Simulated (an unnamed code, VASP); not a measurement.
# HfSiO4 (amorphous 50HfO2-50SiO2 (mol %)) in two plane-wave programs, part 2 of 2

Aim: how closely do two programs agree when they are given the same cell, functional and k mesh? The cell is taken from a series of runs on this material, whose earlier steps may have relaxed, scaled, displaced or heated it; both programs get it as it stands.

VASP 6.6.1 and the unnamed code.

So far. Step 2 (VASP: single point, PBE, pair 1): The run ends at a pressure of -5.35 GPa, with forces up to 3.8 eV/Å.

### Step 4. Comparison

Known differences besides the potentials themselves: the data sets hold 756 valence electrons in the unnamed code (on its default PAW (the set named soft_2) files) and 532 in VASP; the cutoff is 420 eV in the unnamed code and 520 eV in VASP (PREC = Accurate, projectors in real space). Total energies have different zeros and are not compared.

Both answers:

| quantity | unnamed code | VASP | difference |
| --- | --- | --- | --- |
| gap on the k mesh (eV) | 3.037 | 2.998 | +0.039 |

Forces on 9 of the 84 atoms, those with the largest forces and the largest differences (eV/Å; atoms numbered as in POSCAR):

| atom | unnamed code x, y, z | VASP x, y, z |
| --- | --- | --- |
| Hf3 | -0.052, -2.573, 1.615 | -0.064, -2.558, 1.657 |
| O34 | 2.015, 2.322, -1.933 | 2.184, 2.426, -2.015 |
| O35 | 0.567, -0.113, 2.854 | 0.479, -0.080, 3.035 |
| O36 | 0.278, 0.773, -2.772 | 0.328, 0.858, -2.983 |
| O37 | -2.054, -0.018, 1.743 | -2.225, -0.036, 1.919 |
| O50 | 1.774, -2.160, -0.544 | 1.939, -2.298, -0.587 |
| O52 | -1.134, -2.831, 1.664 | -1.228, -2.979, 1.823 |
| O58 | -0.813, 2.572, -0.605 | -0.905, 2.781, -0.691 |
| O64 | -0.792, 3.272, 0.114 | -0.908, 3.492, 0.092 |

The forces differ by 81 meV/Å r.m.s., which is 7.7 % of the r.m.s. force of 1.051 eV/Å (both taken over all components). A gap on the mesh is an upper bound, since the band edges may lie between its points; neither run holds spin-orbit coupling, which can move the band edges of a compound of Hf.

### Step 5. VASP: single point, PBE, pair 2

With cell and atoms fixed, the geometry can't cause a difference; cores, projectors, grids and the points listed under the comparison can. The cell compared in this pair holds 1139.73 Å³, against 1210.57 Å³ for the pair before.

Input file INCAR:

```
SYSTEM = HfSiO4
PREC = Accurate
ENCUT = 600
EDIFF = 1E-06
NELM = 120
ISMEAR = -1
SIGMA = 0.025
LREAL = Auto
ALGO = Normal
GGA = PE
NBANDS = 328
LASPH = .TRUE.
LORBIT = 11
LWAVE = .FALSE.
LCHARG = .FALSE.
ISIF = 2
GGA_COMPAT = .FALSE.
EFERMI = MIDGAP
NCORE = 2
```

Input file POSCAR:

```
HfSiO4
1.0
   10.4510700000      0.2121800000      0.0836500000
    0.2121800000     10.2966000000     -0.1396600000
    0.0836500000     -0.1396600000     10.5983100000
Hf Si O
14 14 56
Direct
    0.4588300000      0.6635000000      0.8022400000
    0.4073200000      0.1676200000      0.0248400000
    0.9837100000      0.8969300000      0.7605100000
    0.6212500000      0.3962800000      0.0092400000
    0.8213100000      0.2884300000      0.4355800000
    0.4056100000      0.5290300000      0.5104000000
    0.8361300000      0.8349700000      0.4365200000
    0.1171200000      0.5387400000      0.2798100000
    0.1943400000      0.2002700000      0.7965800000
    0.9772000000      0.4846400000      0.0095200000
    0.8722000000      0.2437600000      0.8012200000
    0.3064600000      0.4740400000      0.0075500000
    0.6662200000      0.7583200000      0.1115600000
    0.0532500000      0.0933100000      0.5386200000
    0.7398300000      0.0858600000      0.0374500000
    0.6945600000      0.4749700000      0.6889800000
    0.1449700000      0.5995700000      0.7459000000
    0.7691500000      0.7028800000      0.8633100000
    0.4528900000      0.0000500000      0.7502300000
    0.2684700000      0.2943600000      0.4883400000
    0.5955000000      0.0513500000      0.5045300000
    0.6642300000      0.5465400000      0.2906900000
    0.1412900000      0.9790600000      0.0341300000
    0.2207800000      0.8099800000      0.4304700000
    0.9404200000      0.5316200000      0.5437300000
    0.3466200000      0.0488400000      0.3310600000
    0.3370400000      0.7455200000      0.1025300000
    0.9411300000      0.0575800000      0.2357200000
    0.3227300000      0.7045900000      0.4888900000
    0.9892200000      0.4482800000      0.4186400000
    0.0458300000      0.5173200000      0.6561100000
    0.9026600000      0.2321400000      0.6036500000
    0.4046900000      0.3317400000      0.5459100000
    0.8155400000      0.8257100000      0.7892600000
    0.8427200000      0.6670300000      0.9933100000
    0.3796600000      0.0916200000      0.1896500000
    0.5358000000      0.5438500000      0.3784900000
    0.1255800000      0.5541500000      0.8933900000
    0.2947200000      0.9014100000      0.3272700000
    0.7020700000      0.9397400000      0.0734700000
    0.0768800000      0.0496400000      0.1615000000
    0.7953100000      0.4566200000      0.5648000000
    0.3000000000      0.5721300000      0.7099300000
    0.5584000000      0.5498400000      0.6507400000
    0.7246900000      0.6954000000      0.2932000000
    0.7472000000      0.4135200000      0.3119900000
    0.5046000000      0.4880100000      0.8971200000
    0.9602900000      0.1513000000      0.3658800000
    0.1129100000      0.7187100000      0.3633900000
    0.6670700000      0.9117500000      0.4681700000
    0.0375500000      0.9216800000      0.9397600000
    0.8995000000      0.9174900000      0.2819300000
    0.9172700000      0.9519500000      0.5687800000
    0.2218900000      0.0937500000      0.9670500000
    0.2383900000      0.8658000000      0.0826800000
    0.1661900000      0.2586900000      0.6028900000
    0.6322900000      0.5451800000      0.1360400000
    0.8900800000      0.6782600000      0.5280600000
    0.7790400000      0.5747400000      0.7709900000
    0.2803400000      0.6182000000      0.1731700000
    0.2409300000      0.1610200000      0.3984200000
    0.8327700000      0.1348200000      0.1539100000
    0.0386000000      0.0874200000      0.7398600000
    0.1055100000      0.7510500000      0.7305400000
    0.4671700000      0.0591800000      0.4216500000
    0.4382300000      0.3588100000      0.0962200000
    0.3462500000      0.6740700000      0.9582800000
    0.9612900000      0.5586200000      0.1818800000
    0.8126900000      0.0963000000      0.9002200000
    0.8179200000      0.3789000000      0.9750700000
    0.2453000000      0.4334200000      0.4097200000
    0.0327600000      0.3151400000      0.8668200000
    0.4834600000      0.0441700000      0.8952600000
    0.5634400000      0.0544900000      0.6552300000
    0.4492600000      0.8404600000      0.7395400000
    0.6821400000      0.1728800000      0.4628900000
    0.6191900000      0.7229200000      0.9144300000
    0.3155700000      0.0685500000      0.7142400000
    0.1496000000      0.4182100000      0.1055600000
    0.6957800000      0.3385500000      0.7603000000
    0.3150400000      0.3057400000      0.8967500000
    0.1585000000      0.9262600000      0.5234500000
    0.6178800000      0.1951600000      0.0411600000
    0.4803400000      0.7825800000      0.1426000000
```

Input file KPOINTS:

```
Automatic mesh
0
Gamma
1 1 1
0 0 0
```

PAW data sets: Hf_pv, Si and O (PBE family, release 64).

On the command line:

```sh
$ mpirun -np 8 vasp_gam
```

Numbers of over 12 decimals in the logs are rounded to 6 here.

Log:

```text
[... set-up lines as in an earlier step ...]
 entering main loop
       N       E                     dE             d eps       ncg     rms          rms(c)
DAV:   1     0.527396720482E+04    0.52740E+04   -0.35882E+05   656   0.184E+03
DAV:   2    -0.398337562958E+03   -0.56723E+04   -0.54592E+04   800   0.455E+02
DAV:   3    -0.862118458496E+03   -0.46378E+03   -0.46057E+03   752   0.122E+02
DAV:   4    -0.873460391147E+03   -0.11342E+02   -0.11285E+02   784   0.205E+01
[...]
DAV:  17    -0.747669658934E+03   -0.25575E-05   -0.22470E-05   792   0.130E-02    0.219E-02
DAV:  18    -0.747669660040E+03   -0.11062E-05   -0.82414E-06   688   0.768E-03    0.957E-03
DAV:  19    -0.747669659847E+03    0.19344E-06   -0.18750E-06   448   0.354E-03
   1 F= -.74766966E+03 E0= -.74766966E+03  d E =0.000000E+00
```

OUTCAR, selected parts (step 5):

```text
  Total       -9.3580577     -9.5124791     -9.0760666      0.1292832     -0.1211032     -0.0808235
  in kB      -13.1550899    -13.3721678    -12.7586809      0.1817399     -0.1702408     -0.1136177
  external PRESSURE =     -13.0953129 kB  Pullay stress =       0.0000000 kB

 POSITION                                       TOTAL-FORCE (eV/Angst)
 -----------------------------------------------------------------------------------
      5.00315      6.81711      8.44810        -0.023644     -0.036630      0.084552
      4.29457      1.80887      0.27392         0.013920     -0.001226      0.002428
     10.53475      9.33784      8.01714         0.011315      0.033476      0.045176
      6.57758      4.21086      0.09455        -0.084199      0.014393      0.043507
[...]
1.70470      6.10012      7.83367         0.007521     -0.022811     -0.022347
      8.25979      7.27990      9.11580        -0.017348      0.000208     -0.019224
      4.79595     -0.00817      7.98905         0.035164     -0.008917     -0.013679
      2.90911      3.01967      5.15693        -0.050840     -0.025299     -0.036062
      6.27671      0.58462      5.38981         0.001921      0.021104     -0.021438
      7.08220      5.72784      3.06006        -0.017055      0.011210     -0.028382
      1.68722     10.10620      0.23680         0.020177      0.010294      0.046383
      2.51526      8.32677      4.46760         0.028773      0.009613     -0.000835
      9.98668      5.59748      5.76704        -0.021809     -0.046553      0.042221
[...]
-----------------------------------------------------------------------------------
    total drift:                                0.017133     -0.004057      0.011682

  FREE ENERGIE OF THE ION-ELECTRON SYSTEM (eV)
  ---------------------------------------------------
  free  energy   TOTEN  =      -747.6696598466 eV

  energy  without entropy=     -747.6696598466  energy(sigma->0) =     -747.66965985

[... 1 part as in an earlier step ...]

[... 2 further parts left out ...]
[key lines of the parts left out:]
E-fermi :   3.5476
```

The run ends at a pressure of -1.31 GPa, with forces up to 0.24 eV/Å.

### Step 6. The unnamed code: single point, PBE, pair 2

The same cell, functional, mesh and smearing now go to the unnamed code, which takes its cutoff from its data sets.

The cell is taken from a series of runs on this material, whose earlier steps may have relaxed, scaled, displaced or heated it; both programs get it as it stands.

Input file input.yaml:

```yaml
crystal:
  lattice:
    - [10.45107, 0.21218, 0.08365]
    - [0.21218, 10.2966, -0.13966]
    - [0.08365, -0.13966, 10.59831]
  atoms:
    - { symbol: Hf, position: [0.45883, 0.6635, 0.80224] }
    - { symbol: Hf, position: [0.40732, 0.16762, 0.02484] }
    - { symbol: Hf, position: [0.98371, 0.89693, 0.76051] }
    - { symbol: Hf, position: [0.62125, 0.39628, 0.00924] }
    - { symbol: Hf, position: [0.82131, 0.28843, 0.43558] }
    - { symbol: Hf, position: [0.40561, 0.52903, 0.5104] }
    - { symbol: Hf, position: [0.83613, 0.83497, 0.43652] }
    - { symbol: Hf, position: [0.11712, 0.53874, 0.27981] }
    - { symbol: Hf, position: [0.19434, 0.20027, 0.79658] }
    - { symbol: Hf, position: [0.9772, 0.48464, 0.00952] }
    - { symbol: Hf, position: [0.8722, 0.24376, 0.80122] }
    - { symbol: Hf, position: [0.30646, 0.47404, 0.00755] }
    - { symbol: Hf, position: [0.66622, 0.75832, 0.11156] }
    - { symbol: Hf, position: [0.05325, 0.09331, 0.53862] }
    - { symbol: Si, position: [0.73983, 0.08586, 0.03745] }
    - { symbol: Si, position: [0.69456, 0.47497, 0.68898] }
    - { symbol: Si, position: [0.14497, 0.59957, 0.7459] }
    - { symbol: Si, position: [0.76915, 0.70288, 0.86331] }
    - { symbol: Si, position: [0.45289, 5.0e-05, 0.75023] }
    - { symbol: Si, position: [0.26847, 0.29436, 0.48834] }
    - { symbol: Si, position: [0.5955, 0.05135, 0.50453] }
    - { symbol: Si, position: [0.66423, 0.54654, 0.29069] }
    - { symbol: Si, position: [0.14129, 0.97906, 0.03413] }
    - { symbol: Si, position: [0.22078, 0.80998, 0.43047] }
    - { symbol: Si, position: [0.94042, 0.53162, 0.54373] }
    - { symbol: Si, position: [0.34662, 0.04884, 0.33106] }
    - { symbol: Si, position: [0.33704, 0.74552, 0.10253] }
    - { symbol: Si, position: [0.94113, 0.05758, 0.23572] }
    - { symbol: O, position: [0.32273, 0.70459, 0.48889] }
    - { symbol: O, position: [0.98922, 0.44828, 0.41864] }
    - { symbol: O, position: [0.04583, 0.51732, 0.65611] }
    - { symbol: O, position: [0.90266, 0.23214, 0.60365] }
    - { symbol: O, position: [0.40469, 0.33174, 0.54591] }
    - { symbol: O, position: [0.81554, 0.82571, 0.78926] }
    - { symbol: O, position: [0.84272, 0.66703, 0.99331] }
    - { symbol: O, position: [0.37966, 0.09162, 0.18965] }
    - { symbol: O, position: [0.5358, 0.54385, 0.37849] }
    - { symbol: O, position: [0.12558, 0.55415, 0.89339] }
    - { symbol: O, position: [0.29472, 0.90141, 0.32727] }
    - { symbol: O, position: [0.70207, 0.93974, 0.07347] }
    - { symbol: O, position: [0.07688, 0.04964, 0.1615] }
    - { symbol: O, position: [0.79531, 0.45662, 0.5648] }
    - { symbol: O, position: [0.3, 0.57213, 0.70993] }
    - { symbol: O, position: [0.5584, 0.54984, 0.65074] }
    - { symbol: O, position: [0.72469, 0.6954, 0.2932] }
    - { symbol: O, position: [0.7472, 0.41352, 0.31199] }
    - { symbol: O, position: [0.5046, 0.48801, 0.89712] }
    - { symbol: O, position: [0.96029, 0.1513, 0.36588] }
    - { symbol: O, position: [0.11291, 0.71871, 0.36339] }
    - { symbol: O, position: [0.66707, 0.91175, 0.46817] }
    - { symbol: O, position: [0.03755, 0.92168, 0.93976] }
    - { symbol: O, position: [0.8995, 0.91749, 0.28193] }
    - { symbol: O, position: [0.91727, 0.95195, 0.56878] }
    - { symbol: O, position: [0.22189, 0.09375, 0.96705] }
    - { symbol: O, position: [0.23839, 0.8658, 0.08268] }
    - { symbol: O, position: [0.16619, 0.25869, 0.60289] }
    - { symbol: O, position: [0.63229, 0.54518, 0.13604] }
    - { symbol: O, position: [0.89008, 0.67826, 0.52806] }
    - { symbol: O, position: [0.77904, 0.57474, 0.77099] }
    - { symbol: O, position: [0.28034, 0.6182, 0.17317] }
    - { symbol: O, position: [0.24093, 0.16102, 0.39842] }
    - { symbol: O, position: [0.83277, 0.13482, 0.15391] }
    - { symbol: O, position: [0.0386, 0.08742, 0.73986] }
    - { symbol: O, position: [0.10551, 0.75105, 0.73054] }
    - { symbol: O, position: [0.46717, 0.05918, 0.42165] }
    - { symbol: O, position: [0.43823, 0.35881, 0.09622] }
    - { symbol: O, position: [0.34625, 0.67407, 0.95828] }
    - { symbol: O, position: [0.96129, 0.55862, 0.18188] }
    - { symbol: O, position: [0.81269, 0.0963, 0.90022] }
    - { symbol: O, position: [0.81792, 0.3789, 0.97507] }
    - { symbol: O, position: [0.2453, 0.43342, 0.40972] }
    - { symbol: O, position: [0.03276, 0.31514, 0.86682] }
    - { symbol: O, position: [0.48346, 0.04417, 0.89526] }
    - { symbol: O, position: [0.56344, 0.05449, 0.65523] }
    - { symbol: O, position: [0.44926, 0.84046, 0.73954] }
    - { symbol: O, position: [0.68214, 0.17288, 0.46289] }
    - { symbol: O, position: [0.61919, 0.72292, 0.91443] }
    - { symbol: O, position: [0.31557, 0.06855, 0.71424] }
    - { symbol: O, position: [0.1496, 0.41821, 0.10556] }
    - { symbol: O, position: [0.69578, 0.33855, 0.7603] }
    - { symbol: O, position: [0.31504, 0.30574, 0.89675] }
    - { symbol: O, position: [0.1585, 0.92626, 0.52345] }
    - { symbol: O, position: [0.61788, 0.19516, 0.04116] }
    - { symbol: O, position: [0.48034, 0.78258, 0.1426] }
kpoints:
  mp_grid: { grid: [1, 1, 1] }
hamiltonian:
  xc: pbe
scf:
  occupations: { method: fermi_dirac, width: 0.025 }
output:
  forces: true
  stress: true
  populations: true
  dos:
    method: { smearing: { sigma: 0.08 } }
    de: 0.05
    projected: { site_lists: { Hf: [Hf], O: [O], Si: [Si] } }
  eigenvalues: true
  write_density: true
  write_potential: true
  volumetric_format: npy
```

On the command line:

```sh
$ dft run input.yaml --threads 4 --pin off --max-ram 8192MiB --backend cpu --events-out ev --progress --plain --runs-dir out
```

Log:

```text
[...]
Crystal: 84 atoms, lattice volume = 1139.731 Å³
Basis set: ecut = 420 eV, 22295 PW (Γ), exchange–correlation on 144×144×144 points (8 copies of the dense FFT grid, shifted against one another)
Bands: 462, of which v1, the nominal top of the filled ones, is band 378 counted from 1 (377 counted from 0)
Symmetry: 1 space group operations
[...]
k-points: 1
[...]
--- Löwdin populations: 84 sites ---
  site symbol       q [e]
     0     Hf     24.4744
     1     Hf     24.4699
     2     Hf     24.4674
     3     Hf     24.4912
     4     Hf     24.4773
     5     Hf     24.4563
     6     Hf     24.4544
     7     Hf     24.4636
[...]
80      O      6.6463
    81      O      6.7255
    82      O      6.7213
    83      O      6.6962
  spilling = 0.005993 (of n_electrons = 756.000000)
[key lines of the parts left out:]
SCF converged after 10 iterations
Free energy (F): -260889.170291 eV
Fermi energy:    8.925440 eV
P = ⅓ Tr σ = -0.0259 GPa (-0.259 kbar)
```

Wall time 29 s (4 threads of Arm Neoverse V1, shared host); peak memory 1.7 GiB.

### Step 7. Differences

What differs besides the data sets and the points named for the pairs above, as far as they apply: the data sets hold 756 valence electrons in the unnamed code (on its default PAW (the set named soft_2) files) and 532 in VASP; the cutoff is 420 eV in the unnamed code and 600 eV in VASP (PREC = Accurate, projectors in real space). Total energies have different zeros and are not compared.

The two programs side by side:

| quantity | unnamed code | VASP | difference |
| --- | --- | --- | --- |
| pressure (GPa) | -0.03 | -1.31 | +1.28 |
| gap on the k mesh (eV) | 4.247 | 4.212 | +0.034 |

Forces on 7 of the 84 atoms, those with the largest forces and the largest differences (eV/Å; atoms numbered as in POSCAR):

| atom | unnamed code x, y, z | VASP x, y, z |
| --- | --- | --- |
| O29 | -0.002, -0.008, -0.001 | 0.099, -0.199, 0.036 |
| O37 | -0.003, -0.001, 0.004 | -0.163, -0.027, 0.166 |
| O40 | 0.000, -0.003, 0.001 | -0.044, -0.221, 0.051 |
| O46 | 0.002, 0.004, 0.012 | 0.093, -0.158, 0.139 |
| O51 | -0.001, 0.000, -0.007 | -0.082, -0.040, -0.210 |
| O58 | -0.001, 0.012, 0.000 | -0.069, 0.209, -0.092 |
| O84 | 0.015, 0.005, 0.000 | 0.240, -0.010, -0.020 |

The forces differ by 80 meV/Å r.m.s., where the r.m.s. force is 0.006 eV/Å in the unnamed code and 0.080 eV/Å in VASP: the atoms lie near their places of rest in the unnamed code, so a percentage would say little (all taken over all components). A gap on the mesh is an upper bound, since the band edges may lie between its points; neither run holds spin-orbit coupling, which can move the band edges of a compound of Hf.

### Step 8. What came out

```
r.m.s. force difference (single point, PBE, pair 1) : 7.7 % of the r.m.s. force
r.m.s. force difference (single point, PBE, pair 2) : 80 meV/Å
difference in pressure (single point, PBE, pair 2)  : 1.3 GPa
```

In words: The r.m.s. force difference is 80 meV/Å (single point, PBE, pair 2), beyond the 12 meV/Å picked in this series as the mark of a large difference. The data sets hold unlike numbers of valence electrons (756 in the unnamed code and 532 in VASP), so part of the differences may come from the potentials. What causes the difference of the single point, PBE, pair 1 pair stays open here. By the marks of this series, far apart in the single point, PBE, pair 2 pair: the r.m.s. force difference, 80 meV/Å and the difference in pressure, 1.3 GPa. What causes the difference of the single point, PBE, pair 2 pair stays open here. How closely two codes agree says nothing of how well the functional describes the real material.

[Lines on the potential files, build, host, timing and source positions are cut from VASP's logs without a mark.]

[Logs are printed without paths, hosts, clocks, repeated set-up lines and the standing remarks that a program may print on its own settings, such as how far it seeks lower states.]

[Hosts, paths, dates, database ids (printed as entryN), source tags and the programs' standing remarks are cut or masked in the printed files.]

[VASP runs that did not converge can be left out without a line of their own.]
